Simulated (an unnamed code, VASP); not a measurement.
# Cross-check of InP between VASP and the unnamed code, part 2 of 2

Wanted: the spread between two codes on one cell, functional and k mesh. The cell is taken from a series of runs on this material, whose earlier steps may have relaxed, scaled, displaced or heated it; both programs get it as it stands.

VASP 6.6.1 and the unnamed code.

So far: The structure; VASP: zone-centre phonons, PBE.

### 3. The unnamed code: zone-centre phonons, PBE

Level of this step: the unnamed code beside VASP: Kohn-Sham DFT, plane waves, PBE (unnamed code).

The unnamed code runs on its PAW soft_1 files.

The same cell, functional and mesh now go to the unnamed code, which takes its cutoff from its data sets.

File input.yaml:

```yaml
crystal:
  lattice:
    - [4.2224802749, 0.0, 0.0]
    - [-2.1112401374, 3.6567751851, 0.0]
    - [0.0, 0.0, 24.8]
  atoms:
    - { symbol: In, position: [0.3333333333, 0.6666666667, 0.4131227579] }
    - { symbol: P, position: [0.6666666667, 0.3333333333, 0.393328855] }
  periodic: [true, true, false]
kpoints:
  mp_grid: { grid: [9, 9, 1] }
hamiltonian:
  xc: pbe
  pseudopotentials: { kind: paw, paw: { folder: soft_1 } }
scf:
  occupations: { method: fixed }
output:
  eigenvalues: true
phonons:
  method: dfpt
```

On the command line:

```console
$ dft run input.yaml --threads 4 --pin off --max-ram 16384MiB --backend cpu --events-out ev --progress --plain --runs-dir out
```

Numbers of over 12 decimals in the logs are rounded to 6 here.

Log:

```text
Engine: dft, aarch64-unknown-linux-gnu
Pseudopotentials: kind: paw
Pseudopotential: In, paw, valence charge 13, recommended cutoff 420 eV (normal), soft_1/In.paw
Pseudopotential: P, paw, valence charge 5, recommended cutoff 420 eV (normal), soft_1/P.paw
Functional definition: PBE
  parameter kappa = 0.804
  parameter beta = 0.066725
  exchange = pbe_x(kappa = kappa, mu = beta*pi^2/3)
  correlation = pbe_c(beta = beta)
Crystal: 2 atoms, lattice volume = 382.928 Å³
Basis set: ecut = 420 eV, 7445 PW (Γ), exchange–correlation on 60×60×360 points (8 copies of the dense FFT grid, shifted against one another)
Bands: 13, of which v1, the nominal top of the filled ones, is band 9 counted from 1 (8 counted from 0)
Symmetry: 6 space group operations
k-points: 25 of 81 (irreducible under 2 space group operations, time reversal used)
Non-local potential: In, projectors of the file, l = 0: 2, l = 1: 2, l = 2: 2, l = 3: 1
Non-local potential: P, projectors of the file, l = 0: 2, l = 1: 2, l = 2: 1
PAW form: soft (Blöchl's): semilocal exchange-correlation on the pseudo side does not see the compensation charge
PAW one-centre angular grid: In, 590 points (default); XC on 64 Gauss nodes
PAW one-centre angular grid: P, 110 points (default); XC on 64 Gauss nodes
Initial density: superposition of atomic densities (neutral atoms: chi_scale 0, normalization atom)
Initial wavefunctions: pseudopotential atomic-orbital guess
Functional: x = pbe(κ = 0.804, μ = 0.219515), c = pbe(β = 0.066725)
SCF iter   1: F=—  HF=-6353.862518 eV  |F-HF|=—  |Δ(HF+E_count)|=         —  Δρ=1.58e-2  dr2=2.50e0  ethr=3.10e-3  ⟨swp⟩=7.4  Hψ=2285  notcnv=0  defer=50
preconditioner: auto → none  [insulator: Δε(μ)=1.501 eV  Ē_g=13.676 eV  n_scr=12 (ndim 8)  ℏωp=8.1 eV  f_vac=0.772  ε∞_Penn≈1.3]
SCF iter   2: F=—  HF=-6353.581623 eV  |F-HF|=—  |Δ(HF+E_count)|=   2.81e-1  Δρ=1.09e-2  dr2=2.08e0  ethr=3.10e-3  ⟨swp⟩=4.9  Hψ=1073  notcnv=0  defer=48
SCF iter   3: F=—  HF=-6353.247453 eV  |F-HF|=—  |Δ(HF+E_count)|=   3.34e-1  Δρ=4.84e-3  dr2=2.36e-1  ethr=3.10e-3  ⟨swp⟩=4.3  Hψ=1012  notcnv=0  defer=50
SCF iter   4: F=—  HF=-6353.205900 eV  |F-HF|=—  |Δ(HF+E_count)|=   4.16e-2  Δρ=2.41e-3  dr2=2.35e-2  ethr=1.31e-3  ⟨swp⟩=2.4  Hψ=622  notcnv=0  defer=50
SCF iter   5: F=—  HF=-6353.206264 eV  |F-HF|=—  |Δ(HF+E_count)|=   3.64e-4  Δρ=5.65e-4  dr2=4.74e-3  ethr=1.31e-4  ⟨swp⟩=3.5  Hψ=715  notcnv=0  defer=50
SCF iter   6: F=—  HF=-6353.205468 eV  |F-HF|=—  |Δ(HF+E_count)|=   7.96e-4  Δρ=1.50e-4  dr2=2.98e-4  ethr=2.63e-5  ⟨swp⟩=3.2  Hψ=641  notcnv=0  defer=50
SCF iter   7: F=—  HF=-6353.205442 eV  |F-HF|=—  |Δ(HF+E_count)|=   2.68e-5  Δρ=2.97e-5  dr2=4.15e-6  ethr=1.66e-6  ⟨swp⟩=3.0  Hψ=651  notcnv=0  defer=50
SCF iter   8: F=—  HF=-6353.205443 eV  |F-HF|=—  |Δ(HF+E_count)|=   1.72e-6  Δρ=1.18e-5  dr2=2.26e-6  ethr=2.31e-8  ⟨swp⟩=3.6  Hψ=726  notcnv=0  defer=50
SCF iter   9: F=—  HF=-6353.205383 eV  |F-HF|=—  |Δ(HF+E_count)|=   6.00e-5  Δρ=4.82e-6  dr2=4.08e-7  ethr=1.26e-8  ⟨swp⟩=1.7  Hψ=410  notcnv=0  defer=50
SCF iter  10: F=—  HF=-6353.205383 eV  |F-HF|=—  |Δ(HF+E_count)|=   4.76e-8  Δρ=4.88e-7  dr2=3.52e-9  ethr=2.26e-9  ⟨swp⟩=2.6  Hψ=576  notcnv=0  defer=50
SCF iter  11: F=—  HF=-6353.205383 eV  |F-HF|=—  |Δ(HF+E_count)|=   1.26e-9  Δρ=1.36e-7  dr2=1.22e-10  ethr=1.96e-11  ⟨swp⟩=3.5  Hψ=697  notcnv=0  defer=50
SCF iter  12: F=-6353.205383 eV  HF=-6353.205383 eV  |F-HF|=9.09e-12  |Δ(HF+E_count)|=  8.91e-11  Δρ=4.95e-8  dr2=3.20e-11  ethr=1.00e-12  ⟨swp⟩=22.0  Hψ=3664  notcnv=0
SCF 1 converged in 12 iterations: F = -6353.205383 eV  dr2 = 3.20e-11
  greatest PAW one-centre occupation: 0.982 electrons in one spin orbital (limit 2), on the In atom at site 0 (counted from 0), in its partial waves of l = 2
DFPT response loops at Γ: preconditioner auto → none (the input reference at scf.mixing.eps_inf says where Resta's filter doesn't serve); β = 0.50; Broyden in place of MSR1
SCF converged after 12 iterations
Free energy (F): -6353.205383 eV
Harris-Foulkes:  -6353.205383 eV  (|F-HF|=9.09e-12)
Internal energy: -6353.205383 eV  (E = F + TS)
E sigma→0 (E₀):  -6353.205383 eV
Fermi energy:    -5.152551 eV
--- Per-component energies (eV) ---
  E_band       = -263.291070
  E_kinetic    = 284.519581
  E_local      = -11788.276389  (includes V_loc(G=0)·N_el)
  E_nonlocal   = 359.444862
  E_hartree    = 5656.859289
  E_xc         = -214.140424
  E_vxc        = -148.009000  (∫ρ·V_xc dr)
  E_paw        = -4767.386170  (= ΣΔE_a)
  E_vpaw       = -284.688811  (= ΣTr[D̂ρ^β])
  E_aug_tail   = 0.000148  (compensation charges beyond the density's cutoff)
  E_ewald      = 4115.773719
  E_smearing   = -0.000000  (= −TS)
  E_closure    = 0.000000  (closes the sum)
  Σ components = -6353.205383   (vs F -6353.205383, Δ=0.00e0)
--- Band table (eV; the first three rows and the last of 25) ---
  k-point 0: bands = [... 5 lower, -15.2166, -7.0977, -5.3696, -5.3696, -4.1164, -1.6056, -0.2140, -0.2140]
  k-point 1: bands = [... 5 lower, -15.1134, -7.1756, -6.2158, -5.5687, -3.3023, -1.4916 (-1.4918°), -0.3899, -0.0766]
  k-point 2: bands = [... 5 lower, -14.8172, -8.1483, -6.3760, -5.9956, -2.7403, -1.5258 (-1.5257°), -0.1613, 0.2576]
  k-point 24: bands = [... 5 lower, -14.1606, -9.6532, -7.2688, -5.6880, -2.5705, -0.7013 (-0.7013°), -0.0001, 0.8652]
  ° read free of the cell's end (the report's vacuum.weakly_bound_levels)
--- Phonons (Γ-DFPT): 4 representative perturbations + reference, on 25 of 81 k-points (Σ response iterations 16) ---
  k mesh reduced under 2 symmetry operations, with k and −k counted as one. Each operation leaves every solved perturbation unchanged. A smaller set is not used because it would not reduce the number of displacements times k-points to solve
  ASR residual: 8.839e-5 → 0.000e0 eV/Å²; symmetrization residual: 1.067e-5 eV/Å²
  ASR residual per site (eV/Å²): 5.59e-6 8.84e-5
  Γ frequencies (cm⁻¹): 0.00 0.00 0.00 129.86 333.47 333.47
  non-analytic LO–TO correction: not included (Born effective charges unavailable; polar crystals: no LO–TO splitting at Γ)
```

It took 16 s on 4 threads of Arm Neoverse V2, shared host; peak memory 0.98 GiB.

The column dr2 measures how far the density is from self-consistency, as an energy; F and HF (Harris–Foulkes) agree once it is small.

### 4. Side by side

Known differences besides the potentials themselves: fixed occupations in the unnamed code, narrow Gaussian smearing in VASP; the unnamed code cuts the interaction across the vacuum, VASP repeats the sheet without a dipole correction; the cutoff is 420 eV in the unnamed code and 500 eV in VASP. Total energies have different zeros and are not compared.

Both answers:

```csv
quantity,unnamed code,VASP,difference
optical mode 1 (cm⁻¹),129.9,130.8,-0.70 %
optical mode 2 to 3 (cm⁻¹),333.5,331.4,+0.62 %
```

Modes are paired by rising frequency, not by their patterns, so a pair may set unlike modes beside each other; they are those without the splitting of longitudinal modes. Where the cell holds vacuum, a pressure given here is an average over it and none of the material.

### 5. Summary of results

| Quantity | Value |
| --- | --- |
| r.m.s. difference of the optical zone-centre modes, each program's sorted by frequency (zone-centre phonons, PBE) | 1.8 cm⁻¹ |
| difference in optical mode 1 (zone-centre phonons, PBE) | -0.7 % |

What this shows: The r.m.s. difference of the optical zone-centre modes, each program's sorted by frequency is 1.8 cm⁻¹ (zone-centre phonons, PBE). Among the rows given in per cent, the largest difference of the zone-centre phonons, PBE pair is in optical mode 1, -0.7 %. Such differences can come from data sets, numerical settings and the points named under the comparisons, not from the functional's error against experiment.

[Lines on the potential files, build, host, timing and source positions are cut from VASP's logs without a mark.]

[Logs are printed without paths, hosts, clocks, repeated set-up lines and the standing remarks that a program may print on its own settings, such as how far it seeks lower states.]

[Hosts, paths, dates, database ids (printed as entryN), source tags and the programs' standing remarks are cut or masked in the printed files.]

[VASP runs that did not converge can be left out without a line of their own.]
